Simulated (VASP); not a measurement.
All values below come from PBE GGA, VASP's PBE PAW potentials (set 64) (plane waves; VASP 6.6.1).

VASP ran on this input.

**INCAR**
```
SYSTEM = Mg2Ge
PREC = Accurate
ENCUT = 480
EDIFF = 1E-7
NELM = 100
ALGO = Normal
LREAL = .FALSE.
LASPH = .TRUE.
ISMEAR = 0
SIGMA = 0.05
GGA = PE
LMAXMIX = 4
LWAVE = .FALSE.
LCHARG = .FALSE.
ISIF = 2
```

**POSCAR**
```
Mg2Ge
6.4069930
  0.0000000000   0.5000000340   0.5000000340
  0.5000000340   0.0000000000   0.5000000340
  0.5000000340   0.5000000340   0.0000000000
Mg Ge
2 1
Cartesian
  0.2500000170   0.2500000170   0.2500000170
  0.7500000511   0.7500000511   0.7500000511
  0.0000000000   0.4687841423   0.5000000340
```

### KPOINTS
```
Automatic mesh
0
Gamma
6 6 6
0 0 0
```

POTCAR, in this order: Mg Ge_d (PBE.64 set). Program: vasp_std.

What VASP printed:

File OUTCAR:
```
 ion  position               nearest neighbor table
   1  0.250  0.250  0.250-   3 2.66   3 2.66   3 2.89   3 2.89   2 3.20   2 3.20   2 3.20   2 3.20
                             2 3.20   2 3.20
   2  0.750  0.750  0.750-   3 2.66   3 2.66   3 2.89   3 2.89   1 3.20   1 3.20   1 3.20   1 3.20
                             1 3.20   1 3.20
   3  0.969  0.031  0.969-   2 2.66   2 2.66   1 2.66   1 2.66   2 2.89   2 2.89   1 2.89   1 2.89
  LATTYP: Found a face centered cubic cell.
 ALAT       =     6.4069934362
 Subroutine PRICEL returns:
 Original cell was already a primitive cell.
 Subroutine GETGRP returns: Found  8 space group operations
The static configuration has the point symmetry C_4v.
The dynamic configuration has the point symmetry C_4v.
 Subroutine INISYM returns: Found  8 space group operations
 Subroutine IBZKPT returns following result:
 Found     30 irreducible k-points:

 Following reciprocal coordinates:
            Coordinates               Weight
  0.000000  0.000000  0.000000      1.000000
  0.166667  0.000000  0.000000      8.000000
  0.333333  0.000000  0.000000      8.000000
  0.500000  0.000000  0.000000      4.000000
  0.166667  0.166667  0.000000      4.000000
  0.166667  0.000000  0.166667      2.000000
  0.333333  0.166667  0.000000     16.000000
  0.166667  0.000000  0.333333      8.000000
  0.500000  0.166667  0.000000     16.000000
  0.166667  0.000000  0.500000      8.000000
 -0.333333  0.166667  0.000000     16.000000
  0.166667  0.000000 -0.333333      8.000000
 -0.166667  0.166667  0.000000      8.000000
  0.166667  0.000000 -0.166667      4.000000
  0.333333  0.333333  0.000000      4.000000
  0.333333  0.000000  0.333333      2.000000
  0.500000  0.333333  0.000000     16.000000
  0.333333  0.000000  0.500000      8.000000
 -0.333333  0.333333  0.000000      8.000000
  0.333333  0.000000 -0.333333      4.000000
  0.500000  0.500000  0.000000      2.000000
  0.500000  0.000000  0.500000      1.000000
  0.500000  0.333333  0.166667      8.000000
  0.166667  0.500000  0.333333      8.000000
  0.333333  0.166667  0.500000      8.000000
 -0.333333  0.333333  0.166667      8.000000
  0.166667 -0.333333  0.333333     16.000000
 -0.333333  0.500000  0.166667      4.000000
  0.166667 -0.333333  0.500000      4.000000
  0.500000  0.166667 -0.333333      4.000000
   k-points           NKPTS =     30   k-points in BZ     NKDIM =     30   number of bands    NBANDS=     13
   number of dos      NEDOS =    301   number of ions     NIONS =      3
   total plane-waves  NPLWV =  32768
   dimension x,y,z NGX =    32 NGY =   32 NGZ =   32
   dimension x,y,z NGXF=    64 NGYF=   64 NGZF=   64
   ions per type =               2   1
   PREC   = accura    normal or accurate (medium, high low for compatibility)
   ISTART =      0    job   : 0-new  1-cont  2-samecut
   ICHARG =      2    charge: 1-file 2-atom 10-const
   ISPIN  =      1    spin polarized calculation?
   LNONCOLLINEAR =      F non collinear calculations
   LSORBIT =      F    spin-orbit coupling
   INIWAV =      1    electr: 0-lowe 1-rand  2-diag
   ENCUT  =  480.0 eV  35.28 Ry    5.94 a.u.   8.09  8.09  8.09*2*pi/ulx,y,z
   NELM   =    100;   NELMIN=  2; NELMDL= -5     # of ELM steps
   EDIFF  = 0.1E-06   stopping-criterion for ELM
   LREAL  =      F    real-space projection
   NLSPLINE    = F    spline interpolate recip. space projectors
   LMAXMIX     =    4 max onsite mixed and CHGCAR
   VOSKOWN=      0    Vosko Wilk Nusair interpolation
   EDIFFG = 0.1E-05   stopping-criterion for IOM
   NSW    =      0    number of steps for IOM
   NBLOCK =      1;   KBLOCK =      1    inner block; outer block
   IBRION =     -1    ionic relax: 0-MD 1-quasi-New 2-CG
   NFREE  =      0    steps in history (QN), initial steepest desc. (CG)
   ISIF   =      2    stress and relaxation
...
```

**OSZICAR**
```
       N       E                     dE             d eps       ncg     rms          rms(c)
DAV:   1     0.779342515999E+02    0.77934E+02   -0.81516E+03   790   0.245E+03
DAV:   2     0.789481043931E+00   -0.77145E+02   -0.74818E+02   810   0.400E+02
DAV:   3    -0.847947481392E+01   -0.92690E+01   -0.92113E+01   965   0.984E+01
DAV:   4    -0.874352365529E+01   -0.26405E+00   -0.26397E+00   915   0.179E+01
DAV:   5    -0.874986580575E+01   -0.63422E-02   -0.63420E-02   997   0.296E+00    0.330E+00
DAV:   6    -0.832686227755E+01    0.42300E+00   -0.60285E-01   990   0.443E+00    0.173E+00
DAV:   7    -0.824123970344E+01    0.85623E-01   -0.30193E-01  1000   0.384E+00    0.547E-01
DAV:   8    -0.824212805575E+01   -0.88835E-03   -0.19242E-02   960   0.236E+00    0.130E-01
DAV:   9    -0.824204557589E+01    0.82480E-04   -0.14640E-03  1005   0.725E-01    0.295E-02
DAV:  10    -0.824206614891E+01   -0.20573E-04   -0.10581E-04   865   0.877E-02    0.119E-02
DAV:  11    -0.824207193877E+01   -0.57899E-05   -0.16260E-05   930   0.493E-02    0.411E-03
DAV:  12    -0.824207214176E+01   -0.20299E-06   -0.30177E-06   980   0.199E-02    0.146E-03
DAV:  13    -0.824207196697E+01    0.17479E-06   -0.22944E-07   831   0.424E-03    0.465E-04
DAV:  14    -0.824207190061E+01    0.66363E-07   -0.17043E-08   575   0.137E-03
   1 F= -.82420719E+01 E0= -.82420381E+01  d E =-.676850E-04
```

**OUTCAR**
```
------------------------ aborting loop because EDIFF is reached ----------------------------------------
  FORCE on cell =-STRESS in cart. coord.  units (eV):
  Direction    XX          YY          ZZ          XY          YZ          ZX
  --------------------------------------------------------------------------------------
  Total        0.3887584      0.1806862      0.3887584      0.0000000      0.0000000      0.0000000
  in kB        9.4730000      4.4028388      9.4730000      0.0000000      0.0000000      0.0000000
  external PRESSURE =       7.7829463 kB  Pullay stress =       0.0000000 kB
  volume of cell :       65.75
      direct lattice vectors                 reciprocal lattice vectors
     0.000000000  3.203496718  3.203496718    -0.156079448  0.156079448  0.156079448
     3.203496718  0.000000000  3.203496718     0.156079448 -0.156079448  0.156079448
     3.203496718  3.203496718  0.000000000     0.156079448  0.156079448 -0.156079448
 POSITION                                       TOTAL-FORCE (eV/Angst)
 -----------------------------------------------------------------------------------
      1.60175      1.60175      1.60175         0.000000     -0.465869      0.000000
      4.80525      4.80525      4.80525        -0.000000     -0.465869     -0.000000
      3.20350      6.20699      3.20350         0.000000      0.931739      0.000000
 -----------------------------------------------------------------------------------
    total drift:                                0.000000     -0.000030      0.000000
  FREE ENERGIE OF THE ION-ELECTRON SYSTEM (eV)
  ---------------------------------------------------
  free  energy   TOTEN  =        -8.2420719006 eV

  energy  without entropy=       -8.2420042156  energy(sigma->0) =       -8.24203806
```
(Selected blocks of OUTCAR.)

File OUTCAR:
```
 val. band max:        3.4641087528   @ k =   0.0000   0.0000   0.0000

 cond. band min:       3.5977499998   @ k =   0.5000   0.5000   0.0000


 Fermi energy:         3.5245371688

 k-point     1 :       0.0000    0.0000    0.0000
  band No.  band energies     occupation
      1     -20.2234      2.00000
      2     -20.2217      2.00000
      3     -20.2217      2.00000
      4     -20.2048      2.00000
      5     -20.2041      2.00000
      6      -6.2419      2.00000
      7       3.4069      1.99912
      8       3.4069      1.99912
      9       3.4641      1.91258
     10       4.4593      0.00000
     11       6.2796      0.00000
     12       6.3294      0.00000
     13       6.3295      0.00000

 k-point     2 :       0.1667    0.0000    0.0000
  band No.  band energies     occupation
      1     -20.2234      2.00000
      2     -20.2217      2.00000
      3     -20.2216      2.00000
      4     -20.2049      2.00000
      5     -20.2043      2.00000
      6      -6.0182      2.00000
      7       1.5310      2.00000
      8       3.1686      2.00000
      9       3.2371      2.00000
     10       5.0292      0.00000
     11       6.6365      0.00000
     12       6.7133      0.00000
     13       7.2051      0.00000

 k-point     3 :       0.3333    0.0000    0.0000
  band No.  band energies     occupation
      1     -20.2230      2.00000
      2     -20.2215      2.00000
      3     -20.2211      2.00000
      4     -20.2049      2.00000
      5     -20.2042      2.00000
      6      -5.4447      2.00000
      7      -0.4473      2.00000
      8       2.8330      2.00000
      9       2.8887      2.00000
     10       4.6031      0.00000
     11       6.4892      0.00000
     12       6.4968      0.00000
     13       8.4921      0.00000

 k-point     4 :       0.5000    0.0000    0.0000
  band No.  band energies     occupation
      1     -20.2229      2.00000
      2     -20.2214      2.00000
      3     -20.2209      2.00000
...
```

The compound is Mg2Ge in the antifluorite structure. This cell was strained or had an atom moved on purpose.
